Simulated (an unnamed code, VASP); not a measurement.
# CaCdSBr2 (1T-CaBr2 under honeycomb CdS, AA): VASP beside the unnamed code, part 2 of 2

Aim: how closely do two programs agree when they are given the same cell, functional and k mesh? Of the first pair: The structure shown is the start of the unnamed-code relaxation below; VASP solves that cell, so the two are compared at the walk's first step.

VASP 6.6.1 and the unnamed code.

So far: Starting point; the unnamed code: relaxation, PBE with D3(BJ); VASP: single point, PBE with D3(BJ), start cell, pair 1.

## 3. VASP: single point, PBE with D3(BJ), start cell, pair 1 (continued)

Level of this step: PBE with D3(BJ); plane waves and PAW (Br, Ca_sv, S, Cd) (VASP).

Numbers of over 12 decimals in the logs are rounded to 6 here.

OUTCAR, selected parts (step 3):

```text
ion  position               nearest neighbor table
   1  0.667  0.333  0.429-   3 2.89   3 2.89   3 2.89
   2  0.333  0.667  0.499-   3 2.89   3 2.89   3 2.89   5 3.10
   3  0.000  0.000  0.464-   2 2.89   2 2.89   2 2.89   1 2.89   1 2.89   1 2.89
   4  0.667  0.333  0.571-   5 2.46   5 2.46   5 2.46
   5  0.333  0.667  0.571-   4 2.46   4 2.46   4 2.46   2 3.10

  LATTYP: Found a hexagonal cell.
 ALAT       =     4.2600000000
 C/A-ratio  =    10.1464612676

 Subroutine GETGRP returns: Found  6 space group operations
 (whereof  6 operations were pure point group operations)

The static configuration has the point symmetry C_3v.

 Found     19 irreducible k-points:

   k-points           NKPTS =     19   k-points in BZ     NKDIM =     19   number of bands    NBANDS=     27

   dimension x,y,z NGX =    28 NGY =   28 NGZ =  288
   dimension x,y,z NGXF=    56 NGYF=   56 NGZF=  576

   ENCUT  =  400.0 eV  29.40 Ry    5.42 a.u.   6.95  6.95 70.49*2*pi/ulx,y,z

   NELECT =      42.0000    total number of electrons

 k-points in reciprocal lattice and weights: Automatic mesh
   0.00000000  0.00000000  0.00000000       0.007
   0.08333333 -0.00000000  0.00000000       0.042
   0.16666667  0.00000000  0.00000000       0.042
   0.25000000 -0.00000000  0.00000000       0.042
   0.33333333  0.00000000  0.00000000       0.042
   0.41666667  0.00000000  0.00000000       0.042
   0.50000000 -0.00000000  0.00000000       0.021
   0.08333333  0.08333333  0.00000000       0.042
   0.16666667  0.08333333  0.00000000       0.083
[...]
0.33333333  0.25000000  0.00000000       0.083
   0.33333333  0.33333333  0.00000000       0.014

 dipolmoment           0.000000      0.000000      0.062237 electrons x Angstroem

 average (electrostatic) potential at core
       1 -69.7737       2 -69.8128       3 -53.9151       4 -93.9071       5 -44.5135

 E-fermi :  -3.0494

 k-point     1 :       0.0000    0.0000    0.0000
  band No.  band energies     occupation
    ...
     17      -6.4741      2.00000
     18      -6.4741      2.00000
     19      -4.9051      2.00000
     20      -3.9761      2.00000
     21      -3.9761      2.00000
     22      -2.2026      0.00000
     23      -0.8901      0.00000
     24      -0.6652      0.00000
     25      -0.6652      0.00000
     26      -0.0501      0.00000
    ...

 k-point     2 :       0.0833   -0.0000    0.0000
  band No.  band energies     occupation
    ...
     17      -6.6074      2.00000
     18      -6.5116      2.00000
     19      -4.8800      2.00000
     20      -4.3733      2.00000
     21      -4.0786      2.00000
     22      -1.8100      0.00000
     23      -0.7961      0.00000
     24      -0.6565      0.00000
     25      -0.5905      0.00000
     26      -0.0677      0.00000
    ...

 k-point     3 :       0.1667    0.0000    0.0000
  band No.  band energies     occupation
    ...
     17      -6.6178      2.00000
     18      -6.6118      2.00000
     19      -5.2031      2.00000
     20      -4.6926      2.00000
     21      -4.3425      2.00000
     22      -1.1634      0.00000
     23      -0.8874      0.00000
     24      -0.3900      0.00000
     25      -0.2918      0.00000
     26      -0.0469      0.00000
    ...

 Edisp (eV)   -1.02867

  Total      -0.05837    -0.05837     1.04578     0.00000     0.00000     0.00000
  in kB      -0.13767    -0.13767     2.46648     0.00000     0.00000     0.00000
  external pressure =        0.73 kB  Pullay stress =        0.00 kB

  energy-cutoff  :      400.00
  volume of cell :      679.32
      direct lattice vectors                 reciprocal lattice vectors
     4.260000000  0.000000000  0.000000000     0.234741784  0.135528240  0.000000000
    -2.130000000  3.689268000  0.000000000     0.000000000  0.271056481  0.000000000
     0.000000000  0.000000000 43.223925000     0.000000000  0.000000000  0.023135335

 POSITION                                       TOTAL-FORCE (eV/Angst)
 -----------------------------------------------------------------------------------
      2.13000      1.22976     18.55000         0.000000     -0.000000     -0.194288
     -0.00000      2.45951     21.57393        -0.000000     -0.000000     -0.121586
      0.00000      0.00000     20.06196         0.000000     -0.000000      0.075698
      2.13000      1.22976     24.67393         0.000000     -0.000000      0.073734
     -0.00000      2.45951     24.67393        -0.000000      0.000000      0.166441
 -----------------------------------------------------------------------------------
    total drift:                                0.000000     -0.000002      0.001782

  FREE ENERGIE OF THE ION-ELECTRON SYSTEM (eV)
  ---------------------------------------------------
  free  energy   TOTEN  =       -17.9823981198 eV

  energy  without entropy=      -17.9823981186  energy(sigma->0) =      -17.98239812

 vacuum level on the upper side and lower side of the slab         1.849         1.132

 total charge
# of ion       s       p       d       tot
------------------------------------------
    1        1.605   3.305   0.006   4.916
    2        1.608   3.302   0.009   4.919
    3        2.030   5.854   0.224   8.108
    4        1.316   2.399   0.000   3.716
    5        0.448   0.301   9.553  10.303
--------------------------------------------------
tot          7.008  15.162   9.792  31.962

[... 3 further parts left out ...]
```

## 4. Comparison

Known differences besides the potentials themselves: the unnamed code cuts the interaction across the vacuum, VASP repeats the sheet with a dipole correction (LDIPOL); the data sets hold 50 valence electrons in the unnamed code (on its default PAW (the set named soft_2) files) and 42 in VASP; the cutoff is 420 eV in the unnamed code and 400 eV in VASP. Total energies have different zeros and are not compared.

Forces (eV/Å; atoms numbered as in POSCAR):

```tsv
atom	unnamed code x, y, z	VASP x, y, z
Br1	0.000, 0.000, -0.177	0.000, 0.000, -0.194
Br2	0.000, 0.000, -0.131	0.000, 0.000, -0.122
Ca3	0.000, 0.000, 0.076	0.000, 0.000, 0.076
S4	0.000, 0.000, 0.072	0.000, 0.000, 0.074
Cd5	0.000, 0.000, 0.160	0.000, 0.000, 0.166
```

The forces differ by 5.5 meV/Å r.m.s., which is 7.0 % of the r.m.s. force of 0.078 eV/Å (both taken over all components). Where the cell holds vacuum, a pressure given here is an average over it and none of the material.

## 5. The unnamed code: relaxation, PBE with D3(BJ)

This run makes the geometry at which the two programs are then compared.

The structure compared here is the end of the unnamed-code relaxation.

This is the run of step 2 again, met here at its other cell.

## 6. VASP: single point, PBE with D3(BJ), relaxed cell, pair 2

The same cell, functional, mesh and smearing now go to VASP, with its own data sets.

The input, INCAR:

```
SYSTEM = CaCdSBr2
PREC = Accurate
ENCUT = 400
EDIFF = 1E-06
NELM = 120
ISMEAR = -1
SIGMA = 0.05
LREAL = .FALSE.
ALGO = Normal
GGA = PE
IVDW = 12
NBANDS = 27
LORBIT = 11
LWAVE = .FALSE.
LCHARG = .FALSE.
ISIF = 2
LDIPOL = .TRUE.
IDIPOL = 3
DIPOL = 0.5 0.5 0.507
LVHAR = .TRUE.
LASPH = .TRUE.
GGA_COMPAT = .FALSE.
EFERMI = MIDGAP
NELMDL = -8
KPAR = 2
```

The input, POSCAR:

```
CaCdSBr2
1.0
    4.2312359836      0.0000000000      0.0000000000
   -2.1156179918      3.6643578512      0.0000000000
    0.0000000000      0.0000000000     43.2239250411
Br Ca S Cd
2 1 1 1
Direct
    0.6666666667      0.3333333333      0.4247716571
    0.3333333333      0.6666666667      0.4970509210
    0.0000000000      0.0000000000      0.4611144024
    0.6666666667      0.3333333333      0.5758465263
    0.3333333333      0.6666666667      0.5753162433
```

The input, KPOINTS:

```
Automatic mesh
0
Gamma
12 12 1
0 0 0
```

PAW data sets: Br, Ca_sv, S and Cd (PBE family, release 64).

Started as:

```bash
$ mpirun -np 2 vasp_std
```

What it wrote:

```text
[... set-up lines as in an earlier step ...]
 entering main loop
       N       E                     dE             d eps       ncg     rms          rms(c)
DAV:   1     0.297057351413E+03    0.29706E+03   -0.13990E+04  1306   0.903E+02
DAV:   2     0.256751627551E+02   -0.27138E+03   -0.26627E+03  1419   0.225E+02
DAV:   3    -0.158611736985E+02   -0.41536E+02   -0.41402E+02  1321   0.841E+01
DAV:   4    -0.178943786640E+02   -0.20332E+01   -0.20287E+01  1820   0.174E+01
[...]
DAV:  25    -0.170244877259E+02   -0.13102E-05   -0.17490E-08   846   0.463E-04    0.545E-04
DAV:  26    -0.170244889899E+02   -0.12640E-05   -0.12164E-08   759   0.375E-04    0.167E-04
DAV:  27    -0.170244897592E+02   -0.76933E-06   -0.57337E-09   707   0.276E-04
   1 F= -.18018619E+02 E0= -.18018619E+02  d E =-.132878E-08
```

Hardware: 2 MPI ranks of Intel Xeon Platinum 8259CL at 2.50GHz (Skylake/Cascade Lake), shared host.

OUTCAR, selected parts (step 6):

```text
 Edisp (eV)   -0.99413

  Total       0.07740     0.07740    -0.10481     0.00000     0.00000     0.00000
  in kB       0.18504     0.18504    -0.25058     0.00000     0.00000     0.00000
  external pressure =        0.04 kB  Pullay stress =        0.00 kB

 POSITION                                       TOTAL-FORCE (eV/Angst)
 -----------------------------------------------------------------------------------
      2.11562      1.22145     18.36030        -0.000000      0.000000     -0.016360
     -0.00000      2.44291     21.48449         0.000000      0.000000      0.013912
      0.00000      0.00000     19.93117        -0.000000      0.000000     -0.000406
      2.11562      1.22145     24.89035        -0.000000     -0.000000      0.002296
     -0.00000      2.44291     24.86743        -0.000000     -0.000000      0.000558
 -----------------------------------------------------------------------------------
    total drift:                                0.000000     -0.000000     -0.001295

  FREE ENERGIE OF THE ION-ELECTRON SYSTEM (eV)
  ---------------------------------------------------
  free  energy   TOTEN  =       -18.0186187603 eV

  energy  without entropy=      -18.0186187589  energy(sigma->0) =      -18.01861876

[... 1 part as in an earlier step ...]

[... 2 further parts left out ...]
[key lines of the parts left out:]
E-fermi :  -3.1372
```

## 7. Differences

What differs besides the data sets and the points named for the pairs above, as far as they apply: the data sets hold 50 valence electrons in the unnamed code (on its default PAW (the set named soft_2) files) and 42 in VASP. Total energies have different zeros and are not compared.

Both answers:

```tsv
quantity	unnamed code	VASP	difference
gap on the k mesh (eV)	1.741	1.742	-0.001
```

The largest component of a force difference here is 16 meV/Å. A gap on the mesh is an upper bound, since the band edges may lie between its points. Where the cell holds vacuum, a pressure given here is an average over it and none of the material.

## 8. What came out

- r.m.s. force difference (single point, PBE with D3(BJ), start cell, pair 1): 5.5 meV/Å
- difference in gap on the k mesh (single point, PBE with D3(BJ), relaxed cell, pair 2): -0.0010 eV

In words: The r.m.s. force difference is 5.5 meV/Å (single point, PBE with D3(BJ), start cell, pair 1), within the 12 meV/Å picked in this series as the mark of a large difference. The data sets hold unlike numbers of valence electrons (50 in the unnamed code and 42 in VASP), so part of the differences may come from the potentials. Such differences can come from data sets, numerical settings and the points named under the comparisons, not from the functional's error against experiment.

[Lines on the potential files, build, host, timing and source positions are cut from VASP's logs without a mark.]

[Logs are printed without paths, hosts, clocks, repeated set-up lines and the standing remarks that a program may print on its own settings, such as how far it seeks lower states.]

[Hosts, paths, dates, database ids (printed as entryN), source tags and the programs' standing remarks are cut or masked in the printed files.]

[VASP runs that did not converge can be left out without a line of their own.]
